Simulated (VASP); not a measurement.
## The low-index faces of Fe

Which face of Fe is cheapest, and which holds its electrons hardest?

Calculated with VASP 6.6.1; PBEsol, spin-polarised from a ferromagnetic start (one magnetic atom a cell); plane waves and PAW (Fe), in the first sound run; inputs show where later runs differ.

## (1) The structure

The structure is cubic, space group Im-3m (No. 229). Conventional cell: a = 2.870 Å, b = 2.870 Å, c = 2.870 Å, α = 90.00°, β = 90.00°, γ = 90.00°. Nearest to Fe lie 8 Fe at 2.49 Å.

## (2) The bulk reference, job relaxation, k-mesh 19×19×19

The bulk crystal is relaxed first, so that the slabs are cut at this functional's lattice.

File INCAR:

```
SYSTEM = Fe
PREC = Accurate
ENCUT = 420
EDIFF = 1E-06
NELM = 120
ISMEAR = 1
SIGMA = 0.15
LREAL = .FALSE.
ALGO = Normal
GGA = PS
NBANDS = 12
ISPIN = 2
MAGMOM = 3
LASPH = .TRUE.
LMAXMIX = 4
LORBIT = 11
LWAVE = .FALSE.
LCHARG = .FALSE.
KPAR = 4
IBRION = 2
NSW = 30
ISIF = 3
EDIFFG = -0.01
POTIM = 0.4
```

File POSCAR:

```
Fe
1.0
   -1.4350000000      1.4350000000      1.4350000000
    1.4350000000     -1.4350000000      1.4350000000
    1.4350000000      1.4350000000     -1.4350000000
Fe
1
Direct
    0.0000000000      0.0000000000      0.0000000000
```

File KPOINTS:

```
Automatic mesh
0
Gamma
19 19 19
0 0 0
```

Potentials, in the order of the species: Fe (PBE family, release 64).

The run is started by

```sh
$ mpirun -np 4 vasp_std
```

What it wrote:

```text
[banner, memory and clock lines left out]
running    4 mpi-ranks, on    1 nodes
 distrk:  each k-point on    1 cores,    4 groups
 distr:  one band on    1 cores,    1 groups

 POSCAR found type information on POSCAR Fe
 POSCAR found :  1 types and       1 ions
|                                                                             |
|               ----> ADVICE to this user running VASP <----                  |
|                                                                             |
|     You enforced a specific xc type in the INCAR file but a different       |
|     [... a line on the potential file left out ...]
|     I HOPE YOU KNOW WHAT YOU ARE DOING!                                     |
|                                                                             |

 LDA part: xc-table for (Slater+PW92), standard interpolation
 POSCAR, INCAR and KPOINTS ok, starting setup
 FFT: planning ... GRIDC
 FFT: planning ... GRID_SOFT
 FFT: planning ... GRID
 WAVECAR not read
 entering main loop
       N       E                     dE             d eps       ncg     rms          rms(c)
DAV:   1     0.166914613401E+02    0.16691E+02   -0.34682E+03 11564   0.684E+02
DAV:   2    -0.933535904560E+01   -0.26027E+02   -0.23896E+02 10956   0.119E+02
DAV:   3    -0.996608082273E+01   -0.63072E+00   -0.62714E+00 12288   0.216E+01
DAV:   4    -0.996831131006E+01   -0.22305E-02   -0.22303E-02 11712   0.116E+00
DAV:   5    -0.996832499817E+01   -0.13688E-04   -0.13688E-04 12208   0.932E-02    0.116E+01
DAV:   6    -0.897289655862E+01    0.99543E+00   -0.12517E+01 11944   0.458E+01    0.611E+00
DAV:   7    -0.888097105372E+01    0.91926E-01   -0.90177E-01 12280   0.118E+01    0.340E+00
DAV:   8    -0.887311272433E+01    0.78583E-02   -0.66060E-03 12656   0.521E-01    0.128E+00
DAV:   9    -0.886514695538E+01    0.79658E-02   -0.67165E-03 14016   0.430E-01    0.299E-01
DAV:  10    -0.886495853813E+01    0.18842E-03   -0.61068E-04 11844   0.276E-01    0.880E-02
DAV:  11    -0.886496978618E+01   -0.11248E-04   -0.88887E-05 11900   0.888E-02    0.397E-02
DAV:  12    -0.886497015813E+01   -0.37195E-06   -0.19933E-06 10648   0.189E-02
   1 F= -.88649702E+01 E0= -.88648987E+01  d E =-.886497E+01  mag=     2.2423
 curvature:   0.00 expect dE= 0.000E+00 dE for cont linesearch  0.000E+00
 trial: gam= 0.00000 g(F)=  0.281E-63 g(S)=  0.173E+00 ort = 0.000E+00 (trialstep = 0.100E+01)
 search vector abs. value=  0.173E+00
 bond charge predicted
       N       E                     dE             d eps       ncg     rms          rms(c)
DAV:   1    -0.104486845546E+02   -0.15837E+01   -0.28123E+01 11976   0.745E+01    0.125E+01
DAV:   2    -0.897065844516E+01    0.14780E+01   -0.93955E+00 11908   0.410E+01    0.851E+00
DAV:   3    -0.892261320080E+01    0.48045E-01   -0.27833E-01 12260   0.710E+00    0.395E+00
DAV:   4    -0.890685044109E+01    0.15763E-01   -0.59741E-03 12016   0.657E-01    0.803E-01
DAV:   5    -0.889404130504E+01    0.12809E-01   -0.18971E-02 12284   0.883E-01    0.151E-01
DAV:   6    -0.889411605987E+01   -0.74755E-04   -0.93113E-04 12372   0.326E-01    0.740E-02
DAV:   7    -0.889413096901E+01   -0.14909E-04   -0.33614E-05 12060   0.825E-02    0.385E-02
DAV:   8    -0.889413796216E+01   -0.69931E-05   -0.66655E-06 11748   0.343E-02    0.180E-02
DAV:   9    -0.889413505138E+01    0.29108E-05   -0.15249E-06  6472   0.123E-02    0.310E-03
DAV:  10    -0.889413498686E+01    0.64524E-07   -0.96957E-08  5476   0.284E-03
   2 F= -.88941350E+01 E0= -.88939961E+01  d E =-.291648E-01  mag=     1.9989
[...]
3 F= -.89185882E+01 E0= -.89182669E+01  d E =-.536180E-01  mag=     2.1349
[...]
4 F= -.89185620E+01 E0= -.89182544E+01  d E =-.535918E-01  mag=     2.1397
[...]
5 F= -.89185637E+01 E0= -.89182557E+01  d E =-.169763E-05  mag=     2.1395
 trial-energy change:   -0.000002  1 .order   -0.000001   -0.000002   -0.000001
 step:   2.7471(harm=  2.7471)  dis= 0.00000  next Energy=    -8.918564 (dE=-0.229E-05)
 bond charge predicted
       N       E                     dE             d eps       ncg     rms          rms(c)
DAV:   1    -0.891856772747E+01   -0.38505E-05   -0.22403E-05 10844   0.706E-02    0.114E-02
DAV:   2    -0.891856682086E+01    0.90661E-06   -0.96645E-06  8648   0.376E-02
   6 F= -.89185668E+01 E0= -.89182580E+01  d E =-.484123E-05  mag=     2.1392
 curvature:  -0.03 expect dE=-0.182E-06 dE for cont linesearch -0.182E-06
 trial: gam=-0.20238 g(F)=  0.488E-62 g(S)=  0.622E-05 ort = 0.469E-06 (trialstep = 0.756E-02)
 search vector abs. value=  0.603E-05
 reached required accuracy - stopping structural energy minimisation
```

Elapsed: 19 s, on 4 MPI ranks of Intel Xeon 6975P-C (Granite Rapids), shared host; peak memory 0.57 GiB.

The logs omit lines about the potential files and the build; timing stands in the text.

From OUTCAR (step 2):

```text
ion  position               nearest neighbor table
   1  0.000  0.000  0.000-

  LATTYP: Found a body centered cubic cell.
 ALAT       =     2.8700000000

 Subroutine GETGRP returns: Found 48 space group operations
 (whereof 48 operations were pure point group operations)

The static configuration has the point symmetry O_h .

 Found    220 irreducible k-points:

   k-points           NKPTS =    220   k-points in BZ     NKDIM =    220   number of bands    NBANDS=     12

   dimension x,y,z NGX =    18 NGY =   18 NGZ =   18
   dimension x,y,z NGXF=    36 NGYF=   36 NGZF=   36

   ENCUT  =  420.0 eV  30.87 Ry    5.56 a.u.   4.15  4.15  4.15*2*pi/ulx,y,z

   NELECT =       8.0000    total number of electrons

 k-points in reciprocal lattice and weights: Automatic mesh
   0.00000000  0.00000000  0.00000000       0.000
   0.05263158  0.00000000  0.00000000       0.002
   0.10526316  0.00000000  0.00000000       0.002
   0.15789474  0.00000000  0.00000000       0.002
   0.21052632  0.00000000  0.00000000       0.002
   0.26315789  0.00000000  0.00000000       0.002
   0.31578947  0.00000000  0.00000000       0.002
   0.36842105  0.00000000  0.00000000       0.002
   0.42105263  0.00000000  0.00000000       0.002
[...]
-0.47368421 -0.47368421  0.42105263       0.001
  -0.47368421  0.47368421  0.47368421       0.001

 average (electrostatic) potential at core
       1 -42.7579

 E-fermi :   6.1921

 spin component 1
 k-point     1 :       0.0000    0.0000    0.0000
  band No.  band energies     occupation
    ...
      2       3.7494      1.00000
      3       3.7494      1.00000
      4       3.7494      1.00000
      5       5.1140      1.00000
      6       5.1140      1.00000
      7      31.5226      0.00000
      8      31.5226      0.00000
      9      31.5226      0.00000
     10      36.9335      0.00000
     11      36.9335      0.00000
    ...

 k-point     2 :       0.0526    0.0000    0.0000
  band No.  band energies     occupation
    ...
      2       3.7151      1.00000
      3       3.7469      1.00000
      4       3.8160      1.00000
      5       5.0789      1.00000
      6       5.1167      1.00000
      7      30.7686      0.00000
      8      31.3657      0.00000
      9      31.4549      0.00000
     10      36.4582      0.00000
     11      37.3408      0.00000
    ...

 k-point     3 :       0.1053    0.0000    0.0000
  band No.  band energies     occupation
    ...
      2       3.6169      1.00000
      3       3.7301      1.00000
      4       4.0116      1.00000
      5       4.9947      1.00000
      6       5.1255      1.00000
      7      28.9877      0.00000
      8      30.8047      0.00000
      9      31.2804      0.00000
     10      35.8810      0.00000
     11      36.0082      0.00000
    ...

 k-point     4 :       0.1579    0.0000    0.0000
  band No.  band energies     occupation
    ...
      2       3.4674      1.00000
      3       3.6801      1.00000
      4       4.3224      1.00000
      5       4.9161      1.00000
      6       5.1418      1.00000
      7      26.7325      0.00000
      8      29.8281      0.00000
      9      31.0579      0.00000
     10      34.0459      0.00000
     11      35.4505      0.00000
    ...

 k-point     5 :       0.2105    0.0000    0.0000
  band No.  band energies     occupation
    ...
      2       3.2854      1.00000
      3       3.6082      1.00000
      4       4.7259      1.00000
      5       4.8961      1.00000
      6       5.1665      1.00000
      7      24.2808      0.00000
      8      28.6606      0.00000
      9      30.8360      0.00000
     10      32.3214      0.00000
     11      34.8051      0.00000
    ...

 k-point     6 :       0.2632    0.0000    0.0000
  band No.  band energies     occupation
    ...
      2       3.0922      1.00000
      3       3.6150      1.00000
      4       4.9440      1.00000
      5       5.1886      1.00000
      6       5.1991      1.00000
      7      21.7912      0.00000
      8      27.5127      0.00000
      9      30.6413      0.00000
     10      30.7482      0.00000
     11      34.4329      0.00000
    ...

  Total       -0.0073311     -0.0073311     -0.0073311      0.0000000      0.0000000     -0.0000000
  in kB       -1.0823965     -1.0823965     -1.0823965      0.0000000      0.0000000     -0.0000000
  external PRESSURE =      -1.0823965 kB  Pullay stress =       0.0000000 kB

  energy-cutoff  :      420.00
  volume of cell :       10.85
      direct lattice vectors                 reciprocal lattice vectors
    -1.394693111  1.394693111  1.394693111     0.000000000  0.358501807  0.358501807
     1.394693111 -1.394693111  1.394693111     0.358501807  0.000000000  0.358501807
     1.394693111  1.394693111 -1.394693111     0.358501807  0.358501807  0.000000000

 POSITION                                       TOTAL-FORCE (eV/Angst)
 -----------------------------------------------------------------------------------
      0.00000      0.00000     -0.00000        -0.000000     -0.000000      0.000000
 -----------------------------------------------------------------------------------
    total drift:                                0.000000     -0.000000      0.000000

  FREE ENERGIE OF THE ION-ELECTRON SYSTEM (eV)
  ---------------------------------------------------
  free  energy   TOTEN  =        -8.9185668209 eV

  energy  without entropy=       -8.9176402528  energy(sigma->0) =       -8.91825796

 reached required accuracy - stopping structural energy minimisation

 total charge
# of ion       s       p       d       tot
------------------------------------------
    1        0.510   0.586   6.277   7.373

 magnetization (x)
# of ion       s       p       d       tot
------------------------------------------
    1       -0.013  -0.048   2.181   2.120

[... 6 further parts left out ...]
```

The cell holds one magnetic atom, so no antiferromagnetic order fits into it. The PAW data sets were made with PBE, which is usual practice but a small mismatch for other functionals. After so large a change of volume the plane waves of the start cell no longer fit, so the final stress carries a basis-set error. The run keeps the 48 symmetry operations of its start, so it cannot find a distortion of lower symmetry.

Relaxation path:

| step | energy less that of the first step (eV) | largest force (eV/Å) | pressure (GPa) | volume (Å³) |
| --- | --- | --- | --- | --- |
| 1 | 0.0000 | 0.0000 | -16.59 | 11.82 |
| 2 | -0.0292 | 0.0000 | 14.01 | 10.22 |
| 3 | -0.0536 | 0.0000 | 0.18 | 10.83 |
| 4 | -0.0536 | 0.0000 | -0.38 | 10.85 |
| 5 | -0.0536 | 0.0000 | -0.26 | 10.85 |
| 6 | -0.0536 | 0.0000 | -0.11 | 10.85 |

| conventional cell, symmetrised | before | after | change |
| --- | --- | --- | --- |
| a (Å) | 2.870 | 2.789 | -2.8 % |
| b (Å) | 2.870 | 2.789 | -2.8 % |
| c (Å) | 2.870 | 2.789 | -2.8 % |
| volume (Å³/atom) | 11.82 | 10.85 | -8.2 % |

Final coordinates:

```xyz
1
Lattice="-1.3947 1.3947 1.3947 1.3947 -1.3947 1.3947 1.3947 1.3947 -1.3947" Properties=species:S:1:pos:R:3 pbc="T T T"
Fe    0.0000    0.0000    0.0000
```

This step gave:

```yaml
electronic_cycles: 39
electrons: 8
free_energy_toten: -8.919 eV
energy_at_zero_smearing: -8.918 eV
fermi_energy: 6.192 eV
moment_of_the_cell_from_the_last_line_of_the_log: 2.139 μB
metallic: yes
```

Spin moment in the PAW sphere by atom:

| atom | spin moment in the PAW sphere (μB) |
| --- | --- |
| Fe1 | 2.12 |

The run ended after 6 ionic steps, 0.054 eV below its first step, once forces and stress met EDIFFG = -0.01.

Energy at zero smearing: -8.91826 eV.

## (3) The bulk reference, job self-consistent run, k-mesh 23×23×23

File INCAR:

```
SYSTEM = Fe
PREC = Normal
ENCUT = 320
EDIFF = 1E-06
NELM = 120
ISMEAR = 1
SIGMA = 0.15
LREAL = .FALSE.
ALGO = Fast
GGA = PS
NBANDS = 12
ISPIN = 2
MAGMOM = 3
LASPH = .TRUE.
LMAXMIX = 4
LORBIT = 11
LWAVE = .FALSE.
LCHARG = .FALSE.
KPAR = 4
```

File POSCAR:

```
Fe
1.0
   -1.3946931114      1.3946931114      1.3946931114
    1.3946931114     -1.3946931114      1.3946931114
    1.3946931114      1.3946931114     -1.3946931114
Fe
1
Direct
    0.0000000000      0.0000000000      0.0000000000
```

File KPOINTS:

```
Automatic mesh
0
Gamma
23 23 23
0 0 0
```

The run is started by

```sh
$ mpirun -np 4 vasp_std
```

What it wrote:

```text
[banner, memory and clock lines left out]
running    4 mpi-ranks, on    1 nodes
 distrk:  each k-point on    1 cores,    4 groups
 distr:  one band on    1 cores,    1 groups

 POSCAR found type information on POSCAR Fe
 POSCAR found :  1 types and       1 ions
 [... a notice as in an earlier step ...]

 LDA part: xc-table for (Slater+PW92), standard interpolation
 POSCAR, INCAR and KPOINTS ok, starting setup
 FFT: planning ... GRIDC
 FFT: planning ... GRID_SOFT
 FFT: planning ... GRID
 WAVECAR not read
 entering main loop
       N       E                     dE             d eps       ncg     rms          rms(c)
DAV:   1     0.120647224234E+02    0.12065E+02   -0.29178E+03 19784   0.561E+02
DAV:   2    -0.956609092566E+01   -0.21631E+02   -0.19799E+02 18336   0.105E+02
DAV:   3    -0.995842899904E+01   -0.39234E+00   -0.39162E+00 20272   0.163E+01
DAV:   4    -0.995961422573E+01   -0.11852E-02   -0.11852E-02 19380   0.814E-01
DAV:   5    -0.995962089830E+01   -0.66726E-05   -0.66723E-05 20120   0.626E-02    0.127E+01
RMM:   6    -0.898151384904E+01    0.97811E+00   -0.19516E+00 21342   0.167E+01    0.518E+00
RMM:   7    -0.895057727496E+01    0.30937E-01   -0.75964E-02 21505   0.348E+00    0.346E+00
RMM:   8    -0.893709787407E+01    0.13479E-01   -0.78317E-03 21481   0.650E-01    0.136E+00
RMM:   9    -0.892880069668E+01    0.82972E-02   -0.11188E-03 21268   0.291E-01    0.290E-01
RMM:  10    -0.892845667881E+01    0.34402E-03   -0.25234E-04 21356   0.186E-01    0.794E-02
RMM:  11    -0.892849559257E+01   -0.38914E-04   -0.10161E-04 21987   0.109E-01    0.590E-02
RMM:  12    -0.892849241172E+01    0.31809E-05   -0.15128E-05 22068   0.396E-02    0.183E-02
RMM:  13    -0.892849308919E+01   -0.67747E-06   -0.35659E-06 20418   0.135E-02
   1 F= -.89284931E+01 E0= -.89284134E+01  d E =-.239097E-03  mag=     2.1194
```

The job ended after 4 s (4 MPI ranks; peak memory 0.5 GiB).

Parts of OUTCAR (step 3):

```text
  LATTYP: Found a body centered cubic cell.
 ALAT       =     2.7893862228

The static configuration has the point symmetry O_h .

 Found    364 irreducible k-points:

   k-points           NKPTS =    364   k-points in BZ     NKDIM =    364   number of bands    NBANDS=     12

   dimension x,y,z NGX =    12 NGY =   12 NGZ =   12
   dimension x,y,z NGXF=    24 NGYF=   24 NGZF=   24

   ENCUT  =  320.0 eV  23.52 Ry    4.85 a.u.   3.52  3.52  3.52*2*pi/ulx,y,z

   NELECT =       8.0000    total number of electrons

 E-fermi :   6.1913

 spin component 1
 k-point     1 :       0.0000    0.0000    0.0000
  band No.  band energies     occupation
    ...
      2       3.7565      1.00000
      3       3.7565      1.00000
      4       3.7565      1.00000
      5       5.1159      1.00000
      6       5.1159      1.00000
      7      31.5270      0.00000
      8      31.5270      0.00000
      9      31.5270      0.00000
     10      36.9590      0.00000
     11      36.9590      0.00000
    ...

 k-point     2 :       0.0435    0.0000    0.0000
  band No.  band energies     occupation
    ...
      2       3.7330      1.00000
      3       3.7549      1.00000
      4       3.8020      1.00000
      5       5.0915      1.00000
      6       5.1177      1.00000
      7      31.0007      0.00000
      8      31.4229      0.00000
      9      31.4806      0.00000
     10      36.5948      0.00000
     11      37.2742      0.00000
    ...

 k-point     3 :       0.0870    0.0000    0.0000
  band No.  band energies     occupation
    ...
      2       3.6646      1.00000
      3       3.7457      1.00000
      4       3.9366      1.00000
      5       5.0285      1.00000
      6       5.1236      1.00000
      7      29.6903      0.00000
      8      31.0600      0.00000
      9      31.3557      0.00000
     10      36.1133      0.00000
     11      36.5512      0.00000
    ...

 k-point     4 :       0.1304    0.0000    0.0000
  band No.  band energies     occupation
    ...
      2       3.5576      1.00000
      3       3.7177      1.00000
      4       4.1540      1.00000
      5       4.9546      1.00000
      6       5.1341      1.00000
      7      27.9562      0.00000
      8      30.3869      0.00000
      9      31.1844      0.00000
     10      35.0021      0.00000
     11      35.9281      0.00000
    ...

  Total       -0.0687944     -0.0687944     -0.0687944     -0.0000000      0.0000000     -0.0000000
  in kB      -10.1570510    -10.1570510    -10.1570510     -0.0000000      0.0000000     -0.0000000
  external PRESSURE =     -10.1570510 kB  Pullay stress =       0.0000000 kB

  energy-cutoff  :      320.00
  volume of cell :       10.85
      direct lattice vectors                 reciprocal lattice vectors
    -1.394693111  1.394693111  1.394693111     0.000000000  0.358501807  0.358501807
     1.394693111 -1.394693111  1.394693111     0.358501807  0.000000000  0.358501807
     1.394693111  1.394693111 -1.394693111     0.358501807  0.358501807  0.000000000

 POSITION                                       TOTAL-FORCE (eV/Angst)
 -----------------------------------------------------------------------------------
      0.00000      0.00000      0.00000        -0.000000      0.000000      0.000000
 -----------------------------------------------------------------------------------
    total drift:                               -0.000000      0.000000     -0.000000

  FREE ENERGIE OF THE ION-ELECTRON SYSTEM (eV)
  ---------------------------------------------------
  free  energy   TOTEN  =        -8.9284930892 eV

  energy  without entropy=       -8.9282539919  energy(sigma->0) =       -8.92841339

 total charge
# of ion       s       p       d       tot
------------------------------------------
    1        0.511   0.589   6.265   7.365

 magnetization (x)
# of ion       s       p       d       tot
------------------------------------------
    1       -0.013  -0.050   2.163   2.100

[... 2 parts as in an earlier step ...]

[... 10 further parts left out ...]
```

Numbers from this step:

| Item | Value |
| --- | --- |
| electronic cycles | 13 |
| free energy (TOTEN) | -8.928 eV |
| energy at zero smearing | -8.928 eV |
| Fermi energy | 6.191 eV |
| moment of the cell, from the last line of the log | 2.119 μB |

Energy at zero smearing: -8.92841 eV.

The run ends at a pressure of -1.02 GPa.

(Continued in part 2 of 6.)

[Lines on the potential files, build, host, timing and source positions are cut from VASP's logs without a mark.]

[Logs are printed without paths, hosts, clocks, repeated set-up lines and the standing remarks that a program may print on its own settings, such as how far it seeks lower states.]

[Hosts, paths, dates, database ids (printed as entryN), source tags and the programs' standing remarks are cut or masked in the printed files.]

[Runs that stopped without an error message from VASP are left out.]

[In band tables of VASP the shares of atoms and orbitals are scaled to a sum of 1 inside the atoms' spheres.]
